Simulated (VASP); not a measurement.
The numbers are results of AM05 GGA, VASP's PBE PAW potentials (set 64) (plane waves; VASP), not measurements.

A VASP calculation is set up with these files.

KPOINTS:
```
Automatic mesh
0
Gamma
8 8 8
0 0 0
```

**INCAR**
```
# general
SYSTEM =MgSe
PREC   =Accurate
ENCUT  =520
LREAL  =.FALSE.
LASPH  =.TRUE.

# electronic loop
EDIFF  =1E-7
NELM   =100
ALGO   =Normal
LMAXMIX=4

# smearing
ISMEAR =0
SIGMA  =0.05

# functional
GGA    =AM

# ions
ISIF   =2

# output
LWAVE  =.FALSE.
LCHARG =.FALSE.
```

POSCAR:
```
MgSe
1
    0.0000000000     2.7279181072     2.7279181072
    2.7279181072     0.0000000000     2.7279181072
    2.7279181072     2.7279181072     0.0000000000
Mg Se
1 1
Direct
  0.0000000000   0.0000000000   1.0000000000
  0.5000000000   0.5000000000   0.5000000000
```

POTCAR, in this order: Mg Se (PBE.64 set). Program: vasp_std.

Output

### OUTCAR
```
 ion  position               nearest neighbor table
   1  0.000  0.000  0.000-   2 2.73   2 2.73   2 2.73   2 2.73   2 2.73   2 2.73
   2  0.500  0.500  0.500-   1 2.73   1 2.73   1 2.73   1 2.73   1 2.73   1 2.73
  LATTYP: Found a face centered cubic cell.
 ALAT       =     5.4558362144
 Subroutine PRICEL returns:
 Original cell was already a primitive cell.
 Subroutine GETGRP returns: Found 48 space group operations
The static configuration has the point symmetry O_h .
The dynamic configuration has the point symmetry O_h .
 Subroutine INISYM returns: Found 48 space group operations
 Subroutine IBZKPT returns following result:
 Found     29 irreducible k-points:

 Following reciprocal coordinates:
            Coordinates               Weight
  0.000000  0.000000  0.000000      1.000000
  0.125000  0.000000  0.000000      8.000000
  0.250000  0.000000  0.000000      8.000000
  0.375000  0.000000  0.000000      8.000000
  0.500000  0.000000  0.000000      4.000000
  0.125000  0.125000  0.000000      6.000000
  0.250000  0.125000  0.000000     24.000000
  0.375000  0.125000  0.000000     24.000000
  0.500000  0.125000  0.000000     24.000000
...
```

**OSZICAR**
```
       N       E                     dE             d eps       ncg     rms          rms(c)
DAV:   1     0.237893408735E+02    0.23789E+02   -0.34729E+03   472   0.790E+02
DAV:   2    -0.691973515201E+01   -0.30709E+02   -0.29534E+02   584   0.991E+01
DAV:   3    -0.796650925201E+01   -0.10468E+01   -0.10468E+01   568   0.252E+01
DAV:   4    -0.797016003453E+01   -0.36508E-02   -0.36508E-02   720   0.174E+00
DAV:   5    -0.797016227743E+01   -0.22429E-05   -0.22429E-05   576   0.355E-02    0.290E+00
DAV:   6    -0.771667821976E+01    0.25348E+00   -0.51047E-01   496   0.336E+00    0.183E+00
DAV:   7    -0.767094184919E+01    0.45736E-01   -0.21697E-01   592   0.236E+00    0.882E-01
DAV:   8    -0.766967362632E+01    0.12682E-02   -0.86457E-03   536   0.687E-01    0.182E-01
DAV:   9    -0.766964576749E+01    0.27859E-04   -0.11559E-04   632   0.839E-02    0.104E-01
DAV:  10    -0.766966344287E+01   -0.17675E-04   -0.11958E-04   568   0.660E-02    0.244E-02
DAV:  11    -0.766966029044E+01    0.31524E-05   -0.18162E-05   536   0.210E-02    0.713E-03
DAV:  12    -0.766966052063E+01   -0.23019E-06   -0.93098E-07   608   0.642E-03    0.167E-03
DAV:  13    -0.766966047884E+01    0.41792E-07   -0.23663E-08   304   0.116E-03
   1 F= -.76696605E+01 E0= -.76696605E+01  d E =-.131634E-12
```

OUTCAR:
```
------------------------ aborting loop because EDIFF is reached ----------------------------------------
  FORCE on cell =-STRESS in cart. coord.  units (eV):
  Direction    XX          YY          ZZ          XY          YZ          ZX
  --------------------------------------------------------------------------------------
  Total        0.0046712      0.0046712      0.0046712      0.0000000      0.0000000      0.0000000
  in kB        0.1843363      0.1843363      0.1843363      0.0000000      0.0000000      0.0000000
  external PRESSURE =       0.1843363 kB  Pullay stress =       0.0000000 kB
  volume of cell :       40.60
      direct lattice vectors                 reciprocal lattice vectors
     0.000000000  2.727918107  2.727918107    -0.183289960  0.183289960  0.183289960
     2.727918107  0.000000000  2.727918107     0.183289960 -0.183289960  0.183289960
     2.727918107  2.727918107  0.000000000     0.183289960  0.183289960 -0.183289960
 POSITION                                       TOTAL-FORCE (eV/Angst)
 -----------------------------------------------------------------------------------
      0.00000      0.00000      0.00000         0.000000     -0.000000     -0.000000
      2.72792      2.72792      2.72792        -0.000000      0.000000      0.000000
 -----------------------------------------------------------------------------------
    total drift:                               -0.000000     -0.000000      0.000000
  FREE ENERGIE OF THE ION-ELECTRON SYSTEM (eV)
  ---------------------------------------------------
  free  energy   TOTEN  =        -7.6696604788 eV

  energy  without entropy=       -7.6696604788  energy(sigma->0) =       -7.66966048
```
(Selected blocks of OUTCAR.)

### OUTCAR
```
 val. band max:        3.1711126697   @ k =   0.0000   0.0000   0.0000

 cond. band min:       4.9698779107   @ k =   0.5000   0.5000   0.0000


 Fermi energy:         3.3999736257

 k-point     1 :       0.0000    0.0000    0.0000
  band No.  band energies     occupation
      1      -9.7719      2.00000
      2       3.1711      2.00000
      3       3.1711      2.00000
      4       3.1711      2.00000
      5       5.6901      0.00000
      6      10.5216      0.00000
      7      10.5216      0.00000
      8      10.5216      0.00000

 k-point     2 :       0.1250    0.0000    0.0000
  band No.  band energies     occupation
      1      -9.6391      2.00000
      2       1.9409      2.00000
      3       3.0694      2.00000
      4       3.0694      2.00000
      5       6.6616      0.00000
      6      10.1920      0.00000
      7      10.7496      0.00000
      8      10.7496      0.00000

 k-point     3 :       0.2500    0.0000    0.0000
  band No.  band energies     occupation
      1      -9.2833      2.00000
      2       0.1421      2.00000
      3       2.8496      2.00000
      4       2.8496      2.00000
      5       7.2063      0.00000
      6      10.2008      0.00000
      7      10.2008      0.00000
      8      10.8730      0.00000

 k-point     4 :       0.3750    0.0000    0.0000
  band No.  band energies     occupation
      1      -8.8577      2.00000
      2      -1.2511      2.00000
      3       2.6581      2.00000
      4       2.6581      2.00000
      5       7.0093      0.00000
      6       9.4864      0.00000
      7       9.4864      0.00000
      8      11.8618      0.00000

 k-point     5 :       0.5000    0.0000    0.0000
  band No.  band energies     occupation
      1      -8.6513      2.00000
      2      -1.7924      2.00000
      3       2.5853      2.00000
      4       2.5853      2.00000
      5       6.8933      0.00000
      6       9.2316      0.00000
      7       9.2316      0.00000
...
```

The compound is MgSe in the rock salt structure. It was relaxed first.
